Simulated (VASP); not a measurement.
# KY18 in VASP: further runs, part 2 of 2

VASP 6.6.1.

## 3. Single point, PBE+D3(BJ)

INCAR reads:

```
PREC = Accurate ; ENCUT = 520
EDIFF = 1E-7 ; ISMEAR = -1
SIGMA = 0.05 ; LREAL = Auto
LASPH = True ; NELM = 80
ALGO = Normal ; ISIF = 2
LWAVE = False ; LCHARG = False
GGA = PE ; IVDW = 12
NBANDS = 118
```

KPOINTS reads:

```
Automatic mesh
0
Gamma
  2 2 1
```

POSCAR reads:

```
KY18
1.0
    7.3000000000      0.0000000000      0.0000000000
    5.4750000000      9.4829780000      0.0000000000
    0.0000000000      0.0000000000     18.7341500000
Y K
18 1
Direct
    0.0000000000      0.0000000000      0.0533784559
    0.5000000000      0.0000000000      0.0533784559
   -0.0000005800      0.3333341066      0.0533784559
    0.4999994200      0.3333341066      0.0533784559
   -0.0000011600      0.6666682133      0.0533784559
    0.4999988400      0.6666682133      0.0533784559
    0.0184201590      0.1695037150      0.2366213573
    0.5089833229      0.2199309120      0.2046369865
   -0.0771974271      0.5950029621      0.2478468465
    0.4589548233      0.5769917425      0.2213978216
    0.0260392460      0.8539933342      0.2428239338
    0.5046016035      0.8821385012      0.2125957142
    0.0831118479      0.0566910521      0.3983954436
    0.6998060953     -0.0246547024      0.3564613286
    0.2716528225      0.3094492047      0.3649271518
    0.6647706013      0.3696939928      0.3886165105
    0.2064680427      0.6120334772      0.3738520296
    0.6137104552      0.7306143703      0.3671103306
    0.5436669834     -0.0882317770      0.5405636231
```

Potentials or basis: VASP PAW PBE potentials, release 64 (Y_sv, K_sv).

On the command line:

```bash
cat potpaw_PBE.64/Y_sv/POTCAR potpaw_PBE.64/K_sv/POTCAR > POTCAR
mpirun -np 1 vasp_std > vasp.out
```

OUTCAR:

```text
PREC = Accurate
   ENCUT = 520
   EDIFF = 1E-7
   ISMEAR = -1
   LREAL = Auto
   LASPH = True
   NELM = 80
   ISIF = 2
   GGA = PE
   IVDW = 12
 IVDW          = 12

 ion  position               nearest neighbor table
   1  0.000  0.000  0.053-   6 3.65   5 3.65   2 3.65   2 3.65   3 3.65   4 3.65  11 3.86   7 3.94
                             8 4.25
   2  0.500  0.000  0.053-  12 3.24   5 3.65   6 3.65   1 3.65   1 3.65   4 3.65   3 3.65   8 3.74

   3  1.000  0.333  0.053-   4 3.65   4 3.65   1 3.65   2 3.65   6 3.65   5 3.65   7 3.84   8 4.33
[... 7 lines left out ...]
   7  0.018  0.170  0.237-  13 3.22  12 3.40  11 3.43   8 3.53  16 3.73  15 3.79   3 3.84   8 3.93
                             1 3.94  10 4.30
   8  0.509  0.220  0.205-   4 3.08  15 3.36   7 3.53  14 3.67  12 3.72   2 3.74  10 3.75   7 3.93
                            11 3.96  16 4.21   1 4.25   9 4.27   3 4.33
   9  0.923  0.595  0.248-  18 2.99  12 3.17  17 3.21  11 3.28  10 3.52  15 3.62   5 3.83  10 3.85
                            14 4.17   8 4.27
  10  0.459  0.577  0.221-  11 3.12  17 3.32   6 3.36  12 3.52   9 3.52  18 3.67  16 3.72   8 3.75
                             9 3.85   4 4.04   7 4.30   5 4.34
  11  0.026  0.854  0.243-  14 2.97  10 3.12   9 3.28  17 3.36   7 3.43  12 3.70  12 3.71  13 3.81
                             1 3.86   8 3.96   5 4.15
  12  0.505  0.882  0.213-   9 3.17  18 3.23   2 3.24   7 3.40  14 3.43  10 3.52  11 3.70  11 3.71
                             8 3.72   6 3.81
  13  0.083  0.057  0.398-   7 3.22  16 3.26  14 3.43  15 3.71  18 3.78  11 3.81  19 3.95  14 4.20
[... 5 lines left out ...]
  16  0.665  0.370  0.389-  17 3.07  13 3.26  15 3.28  10 3.72   7 3.73  18 3.80  15 4.16   8 4.21
                            14 4.24
  17  0.206  0.612  0.374-  16 3.07  15 3.11   9 3.21  10 3.32  11 3.36  18 3.79  18 3.85  14 3.86

  18  0.614  0.731  0.367-   9 2.99  14 3.05  12 3.23  10 3.67  19 3.71  13 3.78  17 3.79  16 3.80
                            17 3.85
  19  0.544  0.912  0.541-  18 3.71  14 3.80  13 3.95

  LATTYP: Found a simple monoclinic cell.
 ALAT       =     7.3000000000
 B/A-ratio  =     2.5663219178
 C/A-ratio  =     1.3228756325
 COS(beta)  =    -0.1889822398

  Lattice vectors:

 A1 = (   7.3000000000,   0.0000000000,   0.0000000000)
 A2 = (   0.0000000000,   0.0000000000, -18.7341500000)
[... 169 lines left out ...]
   IVDW    =    12    specifies the selected vdW correction
   LEPSILON=     F    determine dielectric tensor
   LRPA    =     F    only Hartree local field effects (RPA)
 non-spin polarized calculation
  energy-cutoff  :      520.00
  volume of cell :     1296.89
 maximum number of plane-waves:     34955
   NGX = 27   NGY = 41   NGZ = 69

 number of electron     207.0000002 magnetization

 Free energy of the ion-electron system (eV)
  ---------------------------------------------------
  ext. energy  EPLUGINS =         0.00000000
  ---------------------------------------------------
  free energy    TOTEN  =      -103.57807123 eV

  energy without entropy =     -103.22417743  energy(sigma->0) =     -103.40112433

 E-fermi :   0.0651     XC(G=0):  -5.6276

 val. band max:        0.0594551566   @ k =   0.5000   0.5000   0.0000
 cond. band min:       0.0851531658   @ k =   0.0000   0.0000   0.0000
 fundamental gap:      0.0256980091
 Fermi energy:         0.0650689464

 k-point     1 :       0.0000    0.0000    0.0000
  band No.  band energies     occupation
      1     -43.5478      2.00000
      2     -43.4413      2.00000
      3     -43.4326      2.00000
      4     -43.2934      2.00000
      5     -43.2693      2.00000
      6     -43.2509      2.00000
[... 461 lines left out ...]
    114       0.4344      0.00124
    115       0.5259      0.00020
 [bands above 115 left out]

------------------------ aborting loop because EDIFF is reached ----------------------------------------

 Edisp (eV)   -4.22395

 E8    (eV) :    -2.2948

  FORCE on cell =-STRESS in cart. coord.  units (eV):
  Direction    XX          YY          ZZ          XY          YZ          ZX
  --------------------------------------------------------------------------------------
  -------------------------------------------------------------------------------------
  Total     -16.23101   -10.17534    -3.24147    -0.66100    -2.13141    -2.63956
  in kB     -20.05185   -12.57065    -4.00453    -0.81660    -2.63315    -3.26093
  external pressure =      -12.21 kB  Pullay stress =        0.00 kB

 VOLUME and BASIS-vectors are now :
 -----------------------------------------------------------------------------
  energy-cutoff  :      520.00
  volume of cell :     1296.89
      direct lattice vectors                 reciprocal lattice vectors
     7.300000000  0.000000000  0.000000000     0.136986301 -0.079089079  0.000000000
     5.475000000  9.482978000  0.000000000     0.000000000  0.105452106  0.000000000
     0.000000000  0.000000000 18.734150000     0.000000000  0.000000000  0.053378456

 POSITION                                       TOTAL-FORCE (eV/Angst)
 -----------------------------------------------------------------------------------
      0.00000      0.00000      1.00000        -0.083202     -0.056612      0.784411
      3.65000      0.00000      1.00000         0.091022      0.318516     -0.065732
      9.12500      3.16100      1.00000        -0.009220     -0.064585      0.798752
      5.47500      3.16100      1.00000         0.266356      0.276074     -0.457326
     10.95000      6.32200      1.00000        -0.036793      0.045053      0.751388
      7.30000      6.32200      1.00000         0.120081      0.213281      0.025152
[... 11 lines left out ...]
      8.48020      6.92840      6.87750        -1.464961     -0.774695      0.672291
      8.96070      8.64628     10.12700         0.160594      0.114507      0.409808
 -----------------------------------------------------------------------------------
    total drift:                               -0.003308      0.000656     -0.006455

  FREE ENERGIE OF THE ION-ELECTRON SYSTEM (eV)
  ---------------------------------------------------
  free  energy   TOTEN  =      -107.8020252940 eV

  energy  without entropy=     -107.4481314985  energy(sigma->0) =     -107.62507840
```

OSZICAR:

```text
N       E                     dE             d eps       ncg     rms          rms(c)
DAV:   1     0.135974874309E+04    0.13597E+04   -0.97821E+04  1112   0.150E+03
DAV:   2     0.665831674777E+02   -0.12932E+04   -0.12633E+04  1016   0.402E+02
DAV:   3    -0.822512020184E+02   -0.14883E+03   -0.14426E+03  1498   0.782E+01
DAV:   4    -0.112598024057E+03   -0.30347E+02   -0.29552E+02  1768   0.307E+01
[... 24 lines left out ...]
DAV:  29    -0.103578070233E+03   -0.13410E-05   -0.16003E-06   760   0.277E-03    0.327E-03
DAV:  30    -0.103578070751E+03   -0.51815E-06   -0.63844E-07   824   0.988E-04    0.204E-03
DAV:  31    -0.103578070919E+03   -0.16777E-06   -0.38813E-07   696   0.899E-04    0.121E-03
DAV:  32    -0.103578071186E+03   -0.26723E-06   -0.27431E-07   704   0.590E-04    0.483E-04
DAV:  33    -0.103578071225E+03   -0.38708E-07   -0.16410E-07   632   0.359E-04
   1 F= -.10780203E+03 E0= -.10762508E+03  d E =-.353894E+00
```

It took 1.7 h on 1 thread of AMD EPYC 7R13, shared host; peak memory 1.3 GiB.

What came out:

| Property | Result |
| --- | --- |
| Free energy | -107.8020 eV |
| Largest force | 2.201 eV/Å |
| Band gap on the k mesh | zero (an odd number of electrons rules out a gap without spin polarisation) |
| Dispersion energy per atom | -0.222 eV |

Forces in eV/Å, atoms in the order of the input:
```
Y   -0.083 -0.057  0.784
Y    0.091  0.319 -0.066
Y   -0.009 -0.065  0.799
Y    0.266  0.276 -0.457
Y   -0.037  0.045  0.751
Y    0.120  0.213  0.025
Y    0.294  1.005 -0.537
Y   -0.270 -0.412  0.405
Y    0.629 -1.593 -1.381
Y    0.085 -1.173 -0.072
Y    0.444  0.745 -1.021
Y   -0.193  0.459 -0.383
Y    0.615 -1.060 -0.217
Y   -0.257  1.172  0.142
Y   -1.490 -0.668  0.112
Y    0.950 -0.190 -0.493
Y    0.149  1.645  0.527
Y   -1.465 -0.775  0.672
K    0.161  0.115  0.410
```

Levels at points of the mesh, in eV from the Fermi level:
```
           k point  band 99  band 100  band 101  band 102  band 103  band 104  band 105  band 106  band 107  band 108
(0.00, 0.00, 0.00)    -0.30     -0.17     -0.14     -0.05     -0.02      0.02      0.06      0.12      0.14      0.21
(0.50, 0.00, 0.00)    -0.28     -0.23     -0.20     -0.07     -0.02      0.03      0.09      0.12      0.17      0.21
(0.00, 0.50, 0.00)    -0.32     -0.20     -0.16     -0.09     -0.03      0.06      0.08      0.13      0.14      0.19
(0.50, 0.50, 0.00)    -0.26     -0.18     -0.15     -0.11     -0.08     -0.03     -0.01     -0.01      0.05      0.09
```

Caveat: the k points lie up to 0.44 Å⁻¹ apart, too coarse for converged energies and pressures of a metal.
